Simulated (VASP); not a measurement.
Calculation: PBEsol GGA, VASP's PBE PAW potentials (set 64) (plane waves; VASP).

Input for VASP

**POSCAR**
```
ZnCl2
1
    3.6853800000     0.0000000000     0.0000000000
    0.0000000000     3.6853800000     0.0000000000
    0.0000000000     0.0000000000    10.8866900000
Zn Cl
2 4
Direct
  0.0204450000   0.0219370000   0.0006350000
  0.5108270000   0.5038280000   0.4993800000
  0.5014190000   0.0045420000   0.1183460000
  0.4881050000  -0.0191950000   0.6207330000
 -0.0123540000   0.4855560000   0.3824880000
 -0.0084430000   0.5033320000   0.8784190000
```

**KPOINTS**
```
Automatic
0
Gamma
  6 6 2
```

### INCAR
```
SYSTEM = ZnCl2
PREC = Accurate; ENCUT = 300; LREAL = .False.
LASPH = .True.
EDIFF = 1E-6; NELM = 100; ALGO = Normal
LMAXMIX = 4
ISMEAR = 0; SIGMA = 0.01
GGA = PS
ISIF = 2
LWAVE = .False.; LCHARG = .False.
```

POTCAR, in this order: Zn Cl (PBE.64 set). Program: vasp_std.

Output of the run:

OUTCAR:
```
 ion  position               nearest neighbor table
   1  0.020  0.022  0.001-   3 2.19   6 2.22   3 2.30   6 2.33
   2  0.511  0.504  0.499-   5 2.17   4 2.20   5 2.31   4 2.34
   3  0.501  0.005  0.118-   1 2.19   1 2.30
   4  0.488  0.981  0.621-   2 2.20   2 2.34
   5  0.988  0.486  0.382-   2 2.17   2 2.31
   6  0.992  0.503  0.878-   1 2.22   1 2.33
  LATTYP: Found a simple tetragonal cell.
 ALAT       =     3.6853800000
 C/A-ratio  =     2.9540210236
 Subroutine PRICEL returns:
 Original cell was already a primitive cell.
 Subroutine GETGRP returns: Found  1 space group operations
The static configuration has the point symmetry C_1 .
The dynamic configuration has the point symmetry C_1 .
 Subroutine INISYM returns: Found  1 space group operations
 Subroutine IBZKPT returns following result:
 Found     40 irreducible k-points:

 Following reciprocal coordinates:
            Coordinates               Weight
  0.000000  0.000000  0.000000      1.000000
  0.166667  0.000000  0.000000      2.000000
  0.000000  0.166667  0.000000      2.000000
  0.333333  0.000000  0.000000      2.000000
...
```

**OSZICAR**
```
       N       E                     dE             d eps       ncg     rms          rms(c)
DAV:   1     0.355597777413E+03    0.35560E+03   -0.17984E+04  2480   0.119E+03
DAV:   2     0.193212876668E+02   -0.33628E+03   -0.32771E+03  3022   0.308E+02
DAV:   3    -0.178973797397E+02   -0.37219E+02   -0.37101E+02  2984   0.114E+02
DAV:   4    -0.186806463384E+02   -0.78327E+00   -0.78251E+00  2921   0.192E+01
DAV:   5    -0.186962588673E+02   -0.15613E-01   -0.15609E-01  2949   0.258E+00    0.118E+01
DAV:   6    -0.177631556294E+02    0.93310E+00   -0.17823E+00  3893   0.506E+01    0.891E+00
DAV:   7    -0.177989903586E+02   -0.35835E-01   -0.26906E+00  3185   0.102E+01    0.246E+00
DAV:   8    -0.177437877099E+02    0.55203E-01   -0.42059E-01  3303   0.974E+00    0.906E-01
DAV:   9    -0.177416099338E+02    0.21778E-02   -0.75353E-02  3353   0.501E+00    0.305E-01
DAV:  10    -0.177418955649E+02   -0.28563E-03   -0.10585E-02  3340   0.166E+00    0.101E-01
DAV:  11    -0.177420778585E+02   -0.18229E-03   -0.17042E-03  3012   0.297E-01    0.549E-02
DAV:  12    -0.177422075204E+02   -0.12966E-03   -0.30286E-04  3629   0.220E-01    0.411E-02
DAV:  13    -0.177421722459E+02    0.35275E-04   -0.25603E-04  3850   0.230E-01    0.547E-03
DAV:  14    -0.177421756337E+02   -0.33878E-05   -0.26502E-05  2963   0.317E-02    0.842E-03
DAV:  15    -0.177421768068E+02   -0.11731E-05   -0.18174E-06  2391   0.119E-02    0.559E-03
DAV:  16    -0.177421767855E+02    0.21327E-07   -0.19461E-06  2029   0.818E-03
   1 F= -.17742177E+02 E0= -.17742177E+02  d E =-.333797E-18
```

### OUTCAR
```
------------------------ aborting loop because EDIFF is reached ----------------------------------------
  FORCE on cell =-STRESS in cart. coord.  units (eV):
  Direction    XX          YY          ZZ          XY          YZ          ZX
  --------------------------------------------------------------------------------------
  Total        0.9967648     -0.1564522      1.3595432     -0.1661840      0.1809884     -0.2546255
  in kB       10.8004751     -1.6952420     14.7313721     -1.8006914      1.9611057     -2.7590027
  external PRESSURE =       7.9455351 kB  Pullay stress =       0.0000000 kB
  volume of cell :      147.86
      direct lattice vectors                 reciprocal lattice vectors
     3.685380000  0.000000000  0.000000000     0.271342440  0.000000000  0.000000000
     0.000000000  3.685380000  0.000000000     0.000000000  0.271342440  0.000000000
     0.000000000  0.000000000 10.886690000     0.000000000  0.000000000  0.091855284
 POSITION                                       TOTAL-FORCE (eV/Angst)
 -----------------------------------------------------------------------------------
      0.07535      0.08085      0.00691        -0.430838     -0.327103     -0.311069
      1.88259      1.85680      5.43660        -0.560350     -0.437926      0.308346
      1.84792      0.01674      1.28840         0.424713     -0.041779      0.420970
      1.79885      3.61464      6.75773        -0.036939      0.505151      0.212955
      3.63985      1.78946      4.16403         0.602772     -0.057116     -0.529370
      3.65426      1.85497      9.56308         0.000642      0.358775     -0.101833
 -----------------------------------------------------------------------------------
    total drift:                                0.000283     -0.000742      0.002512
  FREE ENERGIE OF THE ION-ELECTRON SYSTEM (eV)
  ---------------------------------------------------
  free  energy   TOTEN  =       -17.7421767855 eV

  energy  without entropy=      -17.7421767855  energy(sigma->0) =      -17.74217679
```
(Selected blocks of OUTCAR.)

At this cut-off the stress carries a Pulay error, which pulls relaxed volumes low.

The structure comes from a computed database's ZnCl2 entry (P4_2/nmc); how it stands against other phases isn't given here. The cell was not relaxed at this level, atoms are displaced from their ideal sites.
